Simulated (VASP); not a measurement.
Given:

```
Ta
1.0
   -1.65257     1.65257     1.65257
    1.65257    -1.65257     1.65257
    1.65257     1.65257    -1.65257
Ta
1
Direct
  0.00000   0.00000   0.00000
```

Calculation: r2SCAN meta-GGA, VASP's PBE PAW potentials (set 64) (plane waves; VASP). Numerical set-up: 480 eV cut-off, 18×18×18 Γ-centred mesh, first-order Methfessel-Paxton smearing of 0.10 eV, potentials Ta_pv.

Each row applies one change to this cell, which was relaxed at other settings and keeps the small stress of the first row; at a fixed cut-off the stress holds a Pulay part, so it need not integrate to ΔE exactly. Stress is in GPa, positive when the cell is compressed.

```csv
change,ΔE (meV/atom),σxx,σyy,σzz,"largest shear component, with its sign (GPa)",largest force (eV/Å)
none,0.0,0.49,0.49,0.49,0.00,0.000
biaxial strain of +0.5 % in the xy plane,0.8,-1.74,-1.74,-1.10,0.00,0.000
biaxial strain of -0.5 % in the xy plane,1.9,2.87,2.87,2.10,0.00,0.000
biaxial strain of +1.0 % in the xy plane,3.9,-3.76,-3.76,-2.72,0.00,0.000
biaxial strain of -1.0 % in the xy plane,6.6,5.25,5.25,3.88,0.00,0.000
biaxial strain of +1.5 % in the xy plane,___,___,___,___,___,___
biaxial strain of -1.5 % in the xy plane,13.8,7.30,7.30,5.47,0.00,0.000
biaxial strain of +2.0 % in the xy plane,16.9,-7.55,-7.55,-5.88,0.00,0.000
biaxial strain of -2.0 % in the xy plane,___,___,___,___,___,___
biaxial strain of +2.5 % in the xy plane,26.6,-9.32,-9.32,-7.34,0.00,0.000
biaxial strain of -2.5 % in the xy plane,36.4,13.01,13.01,9.66,0.00,0.000
biaxial strain of +3.0 % in the xy plane,38.4,-11.00,-11.00,-8.75,0.00,0.000
biaxial strain of -3.0 % in the xy plane,52.4,16.03,16.03,11.54,0.00,0.000
```

Problem. Complete the blanks.

Solution. 
- biaxial strain of -2.0 % in the xy plane, ΔE (meV/atom): 23.6
- biaxial strain of -2.0 % in the xy plane, σxx: 10.21
- biaxial strain of -2.0 % in the xy plane, σyy: 10.21
- biaxial strain of -2.0 % in the xy plane, σzz: 7.78
- biaxial strain of -2.0 % in the xy plane, largest shear component, with its sign (GPa): 0.00
- biaxial strain of -2.0 % in the xy plane, largest force (eV/Å): 0.000
- biaxial strain of +1.5 % in the xy plane, ΔE (meV/atom): 9.3
- biaxial strain of +1.5 % in the xy plane, σxx: -5.70
- biaxial strain of +1.5 % in the xy plane, σyy: -5.70
- biaxial strain of +1.5 % in the xy plane, σzz: -4.35
- biaxial strain of +1.5 % in the xy plane, largest shear component, with its sign (GPa): 0.00
- biaxial strain of +1.5 % in the xy plane, largest force (eV/Å): 0.000

Failed runs are left out, and for metals the shear rows, which the mesh's noise covers.

The compound is Ta in the bcc structure.
